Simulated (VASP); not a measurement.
# KLuO2 (R-3m) in VASP: notebook, part 2 of 2

VASP 6.6.1. The steps go on from the part before.

**3. Single point, PBEsol (14.68 Å³/atom)**

This run uses another cell than the first one, of 14.68 Å³/atom.

The input, INCAR:

```
SYSTEM = KLuO2
  PREC = Accurate
  ENCUT = 520
  EDIFF = 1E-7
  ISMEAR = 0
  SIGMA = 0.05
  LREAL = .False.
  LASPH = .True.
  NELM = 60
  ALGO = Normal
  ISIF = 2
  LWAVE = .False.
  LCHARG = .True.
  GGA = PS
  LELF = .True.
  LVHAR = .True.
  NBANDS = 31
```

The input, KPOINTS:

```
Automatic mesh
0
Gamma
  10 10 10
  0 0 0
```

The input, POSCAR:

```
KLuO2
1.0
    1.6694573033      0.9638616235      6.0812234910
   -1.6694573033      0.9638616235      6.0812234910
    0.0000000000     -1.9277232470      6.0812234910
K Lu O
1 1 2
Direct
    0.5000000000      0.5000000000      0.5000000000
    0.0000000000      0.0000000000      0.0000000000
    0.2710515968      0.2710515968      0.2710515968
    0.7289484032      0.7289484032      0.7289484032
```

Potentials or basis: VASP PAW PBE potentials, release 64 (K_sv, Lu, O).

Started as:

```console
$ cat potpaw_PBE.64/K_sv/POTCAR potpaw_PBE.64/Lu/POTCAR potpaw_PBE.64/O/POTCAR > POTCAR
$ mpirun -np 1 vasp_std > vasp.out
```

OUTCAR:

```text
SYSTEM = KLuO2
   PREC = Accurate
   ENCUT = 520
   EDIFF = 1E-7
   ISMEAR = 0
   LREAL = .False.
   LASPH = .True.
   NELM = 60
   ISIF = 2
   GGA = PS

 ion  position               nearest neighbor table
   1  0.500  0.500  0.500-   3 2.71   3 2.71   4 2.71   4 2.71   3 2.71   4 2.71   2 3.60   2 3.60
                             2 3.60   2 3.60   2 3.60   2 3.60
   2  0.000  0.000  0.000-   4 2.24   4 2.24   3 2.24   3 2.24   4 2.24   3 2.24   1 3.60   1 3.60
                             1 3.60   1 3.60   1 3.60   1 3.60
   3  0.271  0.271  0.271-   2 2.24   2 2.24   2 2.24   1 2.71   1 2.71   1 2.71
   4  0.729  0.729  0.729-   2 2.24   2 2.24   2 2.24   1 2.71   1 2.71   1 2.71

  LATTYP: Found a trigonal (rhomboedric) cell.
 ALAT       =     6.3794510786
 COS(alpha) =     0.8630336111

  Lattice vectors:

 A1 = (   1.6694573033,   0.9638616235,   6.0812234910)
 A2 = (  -1.6694573033,   0.9638616235,   6.0812234910)
 A3 = (   0.0000000000,  -1.9277232470,   6.0812234910)

Analysis of symmetry for initial positions (statically):
=====================================================================
 Subroutine PRICEL returns:
 Original cell was already a primitive cell.

 Routine SETGRP: Setting up the symmetry group for a
 trigonal (rhombohedral) supercell.

 Subroutine GETGRP returns: Found 12 space group operations
 (whereof 12 operations were pure point group operations)
 out of a pool of 12 trial point group operations.

The static configuration has the point symmetry D_3d.

Analysis of symmetry for dynamics (positions and initial velocities):
=====================================================================
 Subroutine PRICEL returns:
 Original cell was already a primitive cell.

 Routine SETGRP: Setting up the symmetry group for a
 trigonal (rhombohedral) supercell.

 Subroutine GETGRP returns: Found 12 space group operations
 (whereof 12 operations were pure point group operations)
 out of a pool of 12 trial point group operations.

The dynamic configuration has the point symmetry D_3d.

 Subroutine INISYM returns: Found 12 space group operations
[... 122 lines left out ...]
  volume/ion in A,a.u.               =      14.68        99.05
  Fermi-wavevector in a.u.,A,eV,Ry     =   1.509211  2.851996 30.990243  2.277719
  Thomas-Fermi vector in A             =   2.619563
   LORBIT       =      0    0 simple, 1 ext, 2 COOP (PROOUT), +10 PAW based schemes
   GGA     = PS    functional components
   LHFCALC =     F    Hartree Fock is set to
   AEXX    =    0.0000 exact exchange contribution
   IVDW    =     0    specifies the selected vdW correction
   LEPSILON=     F    determine dielectric tensor
   LRPA    =     F    only Hartree local field effects (RPA)
 non-spin polarized calculation
 Gauss-broadening in eV      SIGMA  =   0.05
  energy-cutoff  :      520.00
  volume of cell :       58.71
 maximum number of plane-waves:      1596
   NGX = 23   NGY = 23   NGZ = 23

 number of electron      46.0000009 magnetization

 Free energy of the ion-electron system (eV)
  ---------------------------------------------------
  ext. energy  EPLUGINS =         0.00000000
  ---------------------------------------------------
  free energy    TOTEN  =       -27.70615857 eV

  energy without entropy =      -27.70615857  energy(sigma->0) =      -27.70615857

 E-fermi :   1.5800     XC(G=0): -11.0008

 val. band max:        1.2121135260   @ k =   0.0000   0.0000   0.0000
 cond. band min:       4.8101711862   @ k =   0.5000   0.5000   0.0000
 fundamental gap:      3.5980576603
 Fermi energy:         1.5799578430

 k-point     1 :       0.0000    0.0000    0.0000
  band No.  band energies     occupation
      1     -51.9529      2.00000
      2     -27.3548      2.00000
      3     -23.0933      2.00000
      4     -22.4537      2.00000
      5     -22.4537      2.00000
      6     -15.2089      2.00000
[... 805 lines left out ...]
     30      10.6253      0.00000
     31      12.0571      0.00000

 [... further k-points ...]

------------------------ aborting loop because EDIFF is reached ----------------------------------------

  FORCE on cell =-STRESS in cart. coord.  units (eV):
  Direction    XX          YY          ZZ          XY          YZ          ZX
  --------------------------------------------------------------------------------------
  -------------------------------------------------------------------------------------
  Total        0.9958760      0.9958760      0.9741377      0.0000000     -0.0000000     -0.0000000
  in kB       27.1758818     27.1758818     26.5826759      0.0000000     -0.0000000     -0.0000000
  external PRESSURE =      26.9781465 kB  Pullay stress =       0.0000000 kB

 VOLUME and BASIS-vectors are now :
 -----------------------------------------------------------------------------
  energy-cutoff  :      520.00
  volume of cell :       58.71
      direct lattice vectors                 reciprocal lattice vectors
     1.669457303  0.963861624  6.081223491     0.299498525  0.172915554  0.054813531
    -1.669457303  0.963861624  6.081223491    -0.299498525  0.172915554  0.054813531
     0.000000000 -1.927723247  6.081223491     0.000000000 -0.345831108  0.054813531

 POSITION                                       TOTAL-FORCE (eV/Angst)
 -----------------------------------------------------------------------------------
      0.00000      0.00000      9.12184         0.000000     -0.000000      0.000000
      0.00000      0.00000      0.00000        -0.000000     -0.000000      0.000000
      0.00000      0.00000      4.94498         0.000000     -0.000000     -0.053233
      0.00000      0.00000     13.29869         0.000000      0.000000      0.053233
 -----------------------------------------------------------------------------------
    total drift:                                0.000000      0.000000     -0.000000

  FREE ENERGIE OF THE ION-ELECTRON SYSTEM (eV)
  ---------------------------------------------------
  free  energy   TOTEN  =       -27.7061585717 eV

  energy  without entropy=      -27.7061585717  energy(sigma->0) =      -27.70615857
```

Run time: 16 min. Hardware: 1 thread of Intel Xeon 8259CL, shared host; peak memory 0.5 GiB.

What came out:

| Property | Result |
| --- | --- |
| Free energy | -27.7062 eV |
| Pressure | 2.7 GPa |
| Largest force | 0.053 eV/Å |
| Band gap on the k mesh | 3.60 eV (least direct gap 3.80 eV) |

Forces on the atoms (eV/Å):
```
K    0.000  0.000  0.000
Lu   0.000  0.000  0.000
O    0.000  0.000 -0.053
O    0.000  0.000  0.053
```

Caveat: the PAW data sets were made with another functional, which shifts forces and pressure a little; spin-orbit coupling is left out, which moves the levels of the heavy elements.

**4. Single point, PBEsol (15.28 Å³/atom)**

This run uses another cell than the first one, of 15.28 Å³/atom.

The input, INCAR:

```
SYSTEM = KLuO2
ALGO = Normal
EDIFF = 1E-7
ENCUT = 520
GGA = PS
ISIF = 2
ISMEAR = 0
LASPH = .TRUE.
LCHARG = .TRUE.
LELF = .TRUE.
LREAL = .FALSE.
LVHAR = .TRUE.
LWAVE = .FALSE.
NBANDS = 31
NELM = 80
PREC = Accurate
SIGMA = 0.05
```

The input, KPOINTS:

```
k-points
0
G
  10 10 10
  0 0 0
```

The input, POSCAR:

```
KLuO2
1.0
    1.6879164948      0.9745190427      6.1917552175
   -1.6879164948      0.9745190427      6.1917552175
    0.0000000000     -1.9490380853      6.1917552175
K Lu O
1 1 2
Direct
    0.5000000000      0.5000000000      0.5000000000
    0.0000000000      0.0000000000      0.0000000000
    0.2721609366      0.2721609366      0.2721609366
    0.7278390634      0.7278390634      0.7278390634
```

Potentials or basis: VASP PAW PBE potentials, release 64 (K_sv, Lu, O).

Started as:

```console
$ cat potpaw_PBE.64/K_sv/POTCAR potpaw_PBE.64/Lu/POTCAR potpaw_PBE.64/O/POTCAR > POTCAR
$ mpirun -np 1 vasp_std > vasp.out
```

OUTCAR:

```text
SYSTEM = KLuO2
   EDIFF = 1E-7
   ENCUT = 520
   GGA = PS
   ISIF = 2
   ISMEAR = 0
   LASPH = .TRUE.
   LREAL = .FALSE.
   NELM = 80
   PREC = Accurate

 ion  position               nearest neighbor table
   1  0.500  0.500  0.500-   3 2.76   3 2.76   4 2.76   4 2.76   3 2.76   4 2.76   2 3.66   2 3.66
                             2 3.66   2 3.66   2 3.66   2 3.66
   2  0.000  0.000  0.000-   4 2.26   4 2.26   3 2.26   3 2.26   4 2.26   3 2.26   1 3.66   1 3.66
                             1 3.66   1 3.66   1 3.66   1 3.66
   3  0.272  0.272  0.272-   2 2.26   2 2.26   2 2.26   1 2.76   1 2.76   1 2.76
   4  0.728  0.728  0.728-   2 2.26   2 2.26   2 2.26   1 2.76   1 2.76   1 2.76

  LATTYP: Found a trigonal (rhomboedric) cell.
 ALAT       =     6.4912696856
 COS(alpha) =     0.8647701380

  Lattice vectors:

 A1 = (   1.6879164948,   0.9745190427,   6.1917552175)
 A2 = (  -1.6879164948,   0.9745190427,   6.1917552175)
 A3 = (   0.0000000000,  -1.9490380853,   6.1917552175)

Analysis of symmetry for initial positions (statically):
=====================================================================
 Subroutine PRICEL returns:
 Original cell was already a primitive cell.

 Routine SETGRP: Setting up the symmetry group for a
 trigonal (rhombohedral) supercell.

 Subroutine GETGRP returns: Found 12 space group operations
 (whereof 12 operations were pure point group operations)
 out of a pool of 12 trial point group operations.

The static configuration has the point symmetry D_3d.

Analysis of symmetry for dynamics (positions and initial velocities):
=====================================================================
 Subroutine PRICEL returns:
 Original cell was already a primitive cell.

 Routine SETGRP: Setting up the symmetry group for a
 trigonal (rhombohedral) supercell.

 Subroutine GETGRP returns: Found 12 space group operations
[... 124 lines left out ...]
   IALGO  =     38    algorithm
   IMIX   =      4    mixing-type and parameters
     AMIX     =   0.40;   BMIX     =  1.00
     AMIX_MAG =   1.60;   BMIX_MAG =  1.00
  volume/ion in A,a.u.               =      15.28       103.10
  Fermi-wavevector in a.u.,A,eV,Ry     =   1.489219  2.814217 30.174651  2.217774
  Thomas-Fermi vector in A             =   2.602155
   LORBIT       =      0    0 simple, 1 ext, 2 COOP (PROOUT), +10 PAW based schemes
   GGA     = PS    functional components
   LHFCALC =     F    Hartree Fock is set to
   AEXX    =    0.0000 exact exchange contribution
   IVDW    =     0    specifies the selected vdW correction
   LEPSILON=     F    determine dielectric tensor
   LRPA    =     F    only Hartree local field effects (RPA)
 non-spin polarized calculation
 Gauss-broadening in eV      SIGMA  =   0.05
  energy-cutoff  :      520.00
  volume of cell :       61.11
 maximum number of plane-waves:      1667
   NGX = 25   NGY = 25   NGZ = 25

 number of electron      45.9999999 magnetization

 Free energy of the ion-electron system (eV)
  ---------------------------------------------------
  ext. energy  EPLUGINS =         0.00000000
  ---------------------------------------------------
  free energy    TOTEN  =       -27.71714996 eV

  energy without entropy =      -27.71714996  energy(sigma->0) =      -27.71714996

 E-fermi :   1.3622     XC(G=0): -10.7762

 val. band max:        1.0155328191   @ k =   0.0000   0.0000   0.0000
 cond. band min:       4.5517165842   @ k =   0.0000   0.0000   0.0000
 fundamental gap:      3.5361837652
 Fermi energy:         1.3622272259

 k-point     1 :       0.0000    0.0000    0.0000
  band No.  band energies     occupation
      1     -52.2070      2.00000
      2     -27.6996      2.00000
      3     -23.2986      2.00000
      4     -22.7129      2.00000
      5     -22.7129      2.00000
      6     -15.2817      2.00000
[... 805 lines left out ...]
     30      10.2090      0.00000
     31      11.5795      0.00000

 [... further k-points ...]

------------------------ aborting loop because EDIFF is reached ----------------------------------------

  FORCE on cell =-STRESS in cart. coord.  units (eV):
  Direction    XX          YY          ZZ          XY          YZ          ZX
  --------------------------------------------------------------------------------------
  -------------------------------------------------------------------------------------
  Total       -0.3933655     -0.3933655     -0.4824722      0.0000000     -0.0000000      0.0000000
  in kB      -10.3133693    -10.3133693    -12.6495930      0.0000000     -0.0000000      0.0000000
  external PRESSURE =     -11.0921105 kB  Pullay stress =       0.0000000 kB

 VOLUME and BASIS-vectors are now :
 -----------------------------------------------------------------------------
  energy-cutoff  :      520.00
  volume of cell :       61.11
      direct lattice vectors                 reciprocal lattice vectors
     1.687916495  0.974519043  6.191755217     0.296223185  0.171024536  0.053835031
    -1.687916495  0.974519043  6.191755217    -0.296223185  0.171024536  0.053835031
     0.000000000 -1.949038085  6.191755217     0.000000000 -0.342049071  0.053835031

 POSITION                                       TOTAL-FORCE (eV/Angst)
 -----------------------------------------------------------------------------------
      0.00000      0.00000      9.28763         0.000000     -0.000000     -0.000000
      0.00000      0.00000      0.00000        -0.000000     -0.000000      0.000000
      0.00000      0.00000      5.05546        -0.000000     -0.000000     -0.046854
      0.00000      0.00000     13.51980        -0.000000      0.000000      0.046854
 -----------------------------------------------------------------------------------
    total drift:                                0.000000      0.000000      0.000000

  FREE ENERGIE OF THE ION-ELECTRON SYSTEM (eV)
  ---------------------------------------------------
  free  energy   TOTEN  =       -27.7171499607 eV

  energy  without entropy=      -27.7171499607  energy(sigma->0) =      -27.71714996
```

stdout:

```text
POSCAR found type information on POSCAR K LuO
 POSCAR found :  3 types and       4 ions
 scaLAPACK will be used
 -----------------------------------------------------------------------------
|                                                                             |
|                                                                             |
|     You enforced a specific xc type in the INCAR file but a different       |
|     I HOPE YOU KNOW WHAT YOU ARE DOING!                                     |
|                                                                             |
 -----------------------------------------------------------------------------

 LDA part: xc-table for (Slater+PW92), standard interpolation
 POSCAR, INCAR and KPOINTS ok, starting setup
 FFT: planning ... GRIDC
 FFT: planning ... GRID_SOFT
 FFT: planning ... GRID
 WAVECAR not read
 entering main loop
```

Wall time 16 min (1 thread of Intel Xeon 8259CL, shared host); peak memory 0.5 GiB.

What came out:

* Free energy: -27.7171 eV
* Pressure: -1.1 GPa
* Largest force: 0.047 eV/Å
* Band gap on the k mesh: 3.54 eV

Forces on the atoms (eV/Å):
```
K    0.000  0.000  0.000
Lu   0.000  0.000  0.000
O    0.000  0.000 -0.047
O    0.000  0.000  0.047
```

Stress tensor (GPa, compression positive):
```
-1.03  0.00  0.00
 0.00 -1.03  0.00
 0.00  0.00 -1.26
```

Levels at points of the mesh, in eV from the valence-band top:
| k point | band 19 | band 20 | band 21 | band 22 | band 23 | band 24 | band 25 | band 26 | band 27 | band 28 |
| --- | --- | --- | --- | --- | --- | --- | --- | --- | --- | --- |
| (0.00, 0.00, 0.00) | -1.76 | -1.66 | -0.19 | 0.00 | 0.00 | 3.54 | 5.71 | 6.23 | 6.23 | 7.43 |
| (0.50, 0.00, 0.00) | -1.73 | -1.61 | -1.49 | -0.70 | -0.58 | 4.72 | 5.33 | 7.07 | 7.93 | 8.88 |
| (0.50, 0.50, 0.00) | -1.74 | -1.73 | -1.45 | -0.49 | -0.40 | 3.66 | 6.39 | 7.48 | 8.25 | 8.61 |
| (0.50, 0.50, 0.50) | -1.76 | -1.66 | -0.70 | -0.07 | -0.07 | 4.83 | 5.17 | 6.43 | 6.43 | 7.07 |

Caveat: the PAW data sets were made with another functional, which shifts forces and pressure a little; spin-orbit coupling is left out, which moves the levels of the heavy elements.

**5. Single point, PBEsol (15.58 Å³/atom)**

This run uses another cell than the first one, of 15.58 Å³/atom.

The input, INCAR:

```
  PREC = Accurate
  ENCUT = 520
  EDIFF = 1E-7
  ISMEAR = 0
  SIGMA = 0.05
  LREAL = F
  LASPH = T
  NELM = 80
  ALGO = Normal
  ISIF = 2
  LWAVE = F
  LCHARG = F
  GGA = PS
  NBANDS = 31
```

The input, KPOINTS:

```
Automatic mesh
0
Gamma
  10 10 10
```

The input, POSCAR:

```
KLuO2
1.0
    1.6970115574      0.9797700795      6.2456732623
   -1.6970115574      0.9797700795      6.2456732623
    0.0000000000     -1.9595401590      6.2456732623
K Lu O
1 1 2
Direct
    0.5000000000      0.5000000000      0.5000000000
    0.0000000000      0.0000000000      0.0000000000
    0.2727270274      0.2727270274      0.2727270274
    0.7272729726      0.7272729726      0.7272729726
```

Started as:

```console
$ cat potpaw_PBE.64/K_sv/POTCAR potpaw_PBE.64/Lu/POTCAR potpaw_PBE.64/O/POTCAR > POTCAR
$ mpirun -np 1 vasp_std > vasp.out
```

It took 25 min on 1 thread of Intel Xeon 8259CL, shared host; peak memory 0.53 GiB.

Results (log left out):

```
Free energy            : -27.7028 eV
Pressure               : -2.7 GPa
Largest force          : 0.047 eV/Å
Band gap on the k mesh : 3.41 eV
```

Forces on the atoms (eV/Å):
```
K    0.000  0.000  0.000
Lu   0.000  0.000  0.000
O    0.000  0.000 -0.047
O    0.000  0.000  0.047
```

Stress tensor (GPa, compression positive):
```
-2.62  0.00  0.00
 0.00 -2.62  0.00
 0.00  0.00 -2.87
```

Levels at points of the mesh, in eV from the valence-band top:
```csv
k point,band 19,band 20,band 21,band 22,band 23,band 24,band 25,band 26,band 27,band 28
"(0.00, 0.00, 0.00)",-1.79,-1.69,-0.20,0.00,0.00,3.41,5.65,6.22,6.22,7.41
"(0.50, 0.00, 0.00)",-1.76,-1.62,-1.45,-0.70,-0.58,4.74,5.27,6.98,7.79,8.80
"(0.50, 0.50, 0.00)",-1.76,-1.74,-1.46,-0.49,-0.40,3.69,6.31,7.35,8.09,8.50
"(0.50, 0.50, 0.50)",-1.79,-1.69,-0.72,-0.07,-0.07,4.68,5.07,6.41,6.41,7.01
```

Caveat: the PAW data sets were made with another functional, which shifts forces and pressure a little; spin-orbit coupling is left out, which moves the levels of the heavy elements.

**6. Summary**

```csv
cell,gap on the mesh (eV),pressure (GPa),largest force (eV/Å)
"a = 6.325 Å, angles 30.4°, 4 atoms, atomic positions A",3.56,5.0,0.05
"a = 6.379 Å, angles 30.3°, 4 atoms, atomic positions B",3.60,2.7,0.05
"a = 6.491 Å, angles 30.1°, 4 atoms, atomic positions C",3.54,-1.1,0.05
"a = 6.546 Å, angles 30.1°, 4 atoms, atomic positions D",3.41,-2.7,0.05
```

Alike in all rows: task single point; level PBEsol; potentials or basis VASP PAW PBE potentials, release 64 (K_sv, Lu, O); no spin polarisation; k mesh 10 × 10 × 10; cutoff (eV) 520; smearing gaussian 0.05 eV.

Caveats: the PAW data sets were made with another functional, which shifts forces and pressure a little; spin-orbit coupling is left out, which moves the levels of the heavy elements; the cell stands under pressure (at least some runs).

Absolute energies hang on the potentials; compare differences alone.
